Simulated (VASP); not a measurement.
Level of theory: PBEsol GGA, VASP's PBE PAW potentials (set 64) (plane waves; VASP 6.6.1).

A VASP calculation is set up with these files.

### INCAR
```
EDIFFG  =  -0.02   # ionic stop
PREC  =  Accurate
LASPH  =  .TRUE.
ALGO  =  Normal
IBRION  =  2
LMAXMIX  =  4
LWAVE  =  .FALSE.
EDIFF  =  1E-6   # SCF stop (eV)
LREAL  =  .FALSE.   # projection in real space or not
ENCUT  =  400   # plane-wave cut-off (eV)
NSW  =  60   # most ionic steps
ISIF  =  3   # ions, shape and volume
SYSTEM  =  K3Sb
NELM  =  100   # most electronic steps
GGA  =  PS   # PBEsol
SIGMA  =  0.05   # width (eV)
LCHARG  =  .FALSE.
ISMEAR  =  0
```

### KPOINTS
```
Automatic mesh
0
Gamma
4 4 4
0 0 0
```

POSCAR:
```
K3Sb
1
   -0.0000000000     4.2106788934     4.2106788934
    4.2106788934     0.0000000000     4.2106788934
    4.2106788934     4.2106788934     0.0000000000
K Sb
3 1
Direct
  0.5000000000   0.5000000000   0.5000000000
  0.7500000000   0.7500000000   0.7500000000
  0.2500000000   0.2500000000   0.2500000000
  1.0000000000   1.0000000000   0.0000000000
```

POTCAR, in this order: K_sv Sb (PBE.64 set). Program: vasp_std.

Output

OUTCAR:
```
 ion  position               nearest neighbor table
   1  0.500  0.500  0.500-   3 3.65   3 3.65   3 3.65   2 3.65   2 3.65   2 3.65   3 3.65   2 3.65
  LATTYP: Found a face centered cubic cell.
 ALAT       =     8.4213577868
 Subroutine PRICEL returns:
 Original cell was already a primitive cell.
 Subroutine GETGRP returns: Found 48 space group operations
The static configuration has the point symmetry O_h .
The dynamic configuration has the point symmetry O_h .
 Subroutine INISYM returns: Found 48 space group operations
 Subroutine IBZKPT returns following result:
 Found      8 irreducible k-points:

 Following reciprocal coordinates:
            Coordinates               Weight
  0.000000  0.000000  0.000000      1.000000
  0.250000  0.000000  0.000000      8.000000
  0.500000  0.000000  0.000000      4.000000
  0.250000  0.250000  0.000000      6.000000
  0.500000  0.250000  0.000000     24.000000
 -0.250000  0.250000  0.000000     12.000000
  0.500000  0.500000  0.000000      3.000000
 -0.250000  0.500000  0.250000      6.000000
   k-points           NKPTS =      8   k-points in BZ     NKDIM =      8   number of bands    NBANDS=     20
   number of dos      NEDOS =    301   number of ions     NIONS =      4
   total plane-waves  NPLWV =  64000
   dimension x,y,z NGX =    40 NGY =   40 NGZ =   40
   dimension x,y,z NGXF=    80 NGYF=   80 NGZF=   80
   ions per type =               3   1
   PREC   = accura    normal or accurate (medium, high low for compatibility)
   ISTART =      0    job   : 0-new  1-cont  2-samecut
   ICHARG =      2    charge: 1-file 2-atom 10-const
   ISPIN  =      1    spin polarized calculation?
   LNONCOLLINEAR =      F non collinear calculations
   LSORBIT =      F    spin-orbit coupling
   INIWAV =      1    electr: 0-lowe 1-rand  2-diag
   ENCUT  =  400.0 eV  29.40 Ry    5.42 a.u.   9.71  9.71  9.71*2*pi/ulx,y,z
   NELM   =    100;   NELMIN=  2; NELMDL= -5     # of ELM steps
   EDIFF  = 0.1E-05   stopping-criterion for ELM
   LREAL  =      F    real-space projection
   NLSPLINE    = F    spline interpolate recip. space projectors
   LMAXMIX     =    4 max onsite mixed and CHGCAR
   VOSKOWN=      0    Vosko Wilk Nusair interpolation
   EDIFFG = -.2E-01   stopping-criterion for IOM
   NSW    =     60    number of steps for IOM
   NBLOCK =      1;   KBLOCK =     60    inner block; outer block
   IBRION =      2    ionic relax: 0-MD 1-quasi-New 2-CG
   NFREE  =      1    steps in history (QN), initial steepest desc. (CG)
   ISIF   =      3    stress and relaxation
   ISYM   =      2    0-nonsym 1-usesym 2-fastsym
   TEIN   =    0.0    initial temperature
   TEBEG  =    0.0;   TEEND  =   0.0 temperature during run
   SMASS  =  -3.00    Nose mass-parameter (am)
   PSTRESS=    0.0 pullay stress
   NELECT =      32.0000    total number of electrons
   EFERMI =   0.00;   METHOD = LEGACY
   ISMEAR =     0;   SIGMA  =   0.05  broadening in eV -4-tet -1-fermi 0-gaus
   IALGO  =     38    algorithm
   LDIAG  =      T    sub-space diagonalisation (order eigenvalues)
   IMIX   =      4    mixing-type and parameters
     AMIX     =   0.40;   BMIX     =  1.00
     AMIX_MAG =   1.60;   BMIX_MAG =  1.00
     AMIN     =   0.10
   GGA     = PS    functional components
   VOSKOWN =     0    Vosko Wilk Nusair interpolation
   LHFCALC =     F    Hartree Fock is set to
   LHFONE  =     F    Hartree Fock one center treatment
   AEXX    =    0.0000 exact exchange contribution
   IVDW    =     0    specifies the selected vdW correction
   LEPSILON=     F    determine dielectric tensor
   LRPA    =     F    only Hartree local field effects (RPA)
  energy-cutoff  :      400.00
  volume of cell :      149.31
      direct lattice vectors                 reciprocal lattice vectors
     0.000000000  4.210678893  4.210678893    -0.118745697  0.118745697  0.118745697
...
```

File OSZICAR:
```
       N       E                     dE             d eps       ncg     rms          rms(c)
DAV:   1     0.196874313533E+03    0.19687E+03   -0.12379E+04   320   0.111E+03
DAV:   2     0.659014109397E+01   -0.19028E+03   -0.18468E+03   352   0.329E+02
DAV:   3    -0.968981223257E+01   -0.16280E+02   -0.16193E+02   512   0.787E+01
DAV:   4    -0.104372830155E+02   -0.74747E+00   -0.74234E+00   460   0.154E+01
DAV:   5    -0.104606334049E+02   -0.23350E-01   -0.23348E-01   456   0.253E+00    0.566E+00
DAV:   6    -0.963509149650E+01    0.82554E+00   -0.14785E+00   352   0.478E+00    0.484E+00
DAV:   7    -0.950735860722E+01    0.12773E+00   -0.73371E-01   412   0.317E+00    0.314E+00
DAV:   8    -0.951476114886E+01   -0.74025E-02   -0.17061E-01   480   0.196E+00    0.869E-01
DAV:   9    -0.950890247529E+01    0.58587E-02   -0.26986E-02   404   0.601E-01    0.200E-01
DAV:  10    -0.950927418042E+01   -0.37171E-03   -0.35357E-03   504   0.207E-01    0.110E-01
DAV:  11    -0.950924621391E+01    0.27967E-04   -0.32322E-04   416   0.618E-02    0.310E-02
DAV:  12    -0.950925013709E+01   -0.39232E-05   -0.12717E-05   424   0.241E-02    0.900E-03
DAV:  13    -0.950925008291E+01    0.54183E-07   -0.12385E-06   272   0.612E-03
   1 F= -.95092501E+01 E0= -.95092501E+01  d E =-.950925E+01
       N       E                     dE             d eps       ncg     rms          rms(c)
DAV:   1    -0.951366936689E+01   -0.44192E-02   -0.10600E-01   348   0.300E+00    0.466E-01
DAV:   2    -0.951067669165E+01    0.29927E-02   -0.95515E-03   428   0.876E-01    0.188E-01
DAV:   3    -0.950963390407E+01    0.10428E-02   -0.27123E-03   484   0.401E-01    0.158E-01
DAV:   4    -0.950968842518E+01   -0.54521E-04   -0.26870E-04   540   0.672E-02    0.501E-02
DAV:   5    -0.950969630131E+01   -0.78761E-05   -0.20924E-04   556   0.812E-02    0.119E-02
DAV:   6    -0.950969773293E+01   -0.14316E-05   -0.67674E-06   348   0.120E-02    0.809E-03
DAV:   7    -0.950970069203E+01   -0.29591E-05   -0.72466E-07   212   0.689E-03    0.162E-03
DAV:   8    -0.950970062634E+01    0.65698E-07   -0.12178E-07   172   0.309E-03
   2 F= -.95097006E+01 E0= -.95097006E+01  d E =-.450543E-03
```

**OUTCAR**
```
------------------------ aborting loop because EDIFF is reached ----------------------------------------
  FORCE on cell =-STRESS in cart. coord.  units (eV):
  Direction    XX          YY          ZZ          XY          YZ          ZX
  --------------------------------------------------------------------------------------
  Total       -0.0663832     -0.0663832     -0.0663832     -0.0000000      0.0000000      0.0000000
  in kB       -0.7156419     -0.7156419     -0.7156419     -0.0000000      0.0000000      0.0000000
  external PRESSURE =      -0.7156419 kB  Pullay stress =       0.0000000 kB
  volume of cell :      148.62
      direct lattice vectors                 reciprocal lattice vectors
     0.000000000  4.204176682  4.204176682    -0.118929350  0.118929350  0.118929350
     4.204176682  0.000000000  4.204176682     0.118929350 -0.118929350  0.118929350
     4.204176682  4.204176682  0.000000000     0.118929350  0.118929350 -0.118929350
 POSITION                                       TOTAL-FORCE (eV/Angst)
 -----------------------------------------------------------------------------------
      4.20418      4.20418      4.20418        -0.000000     -0.000000     -0.000000
      6.30627      6.30627      6.30627         0.000000      0.000000     -0.000000
      2.10209      2.10209      2.10209        -0.000000      0.000000      0.000000
      4.20418      0.00000      4.20418        -0.000000     -0.000000     -0.000000
 -----------------------------------------------------------------------------------
    total drift:                               -0.000000      0.000000      0.000000
  FREE ENERGIE OF THE ION-ELECTRON SYSTEM (eV)
  ---------------------------------------------------
  free  energy   TOTEN  =        -9.5097006263 eV

  energy  without entropy=       -9.5097006263  energy(sigma->0) =       -9.50970063

 reached required accuracy - stopping structural energy minimisation
```
(Selected blocks of OUTCAR.)

### CONTCAR
```
K3Sb
   1.00000000000000
     0.0000000000000000    4.2041766816743626    4.2041766816743626
     4.2041766816743626    0.0000000000000000    4.2041766816743626
     4.2041766816743626    4.2041766816743626    0.0000000000000000
  K               Sb
     3     1
Direct
     0.5000000000000000    0.5000000000000000    0.5000000000000000
     0.7500000000000000    0.7500000000000000    0.7500000000000000
     0.2500000000000000    0.2500000000000000    0.2500000000000000
     0.0000000000000000    1.0000000000000000    0.0000000000000000
```

The structure comes from a computed database's K3Sb entry (Fm-3m); how it stands against other phases isn't given here. This run relaxes it. Symmetry was kept, so distortions that lower it aren't found.
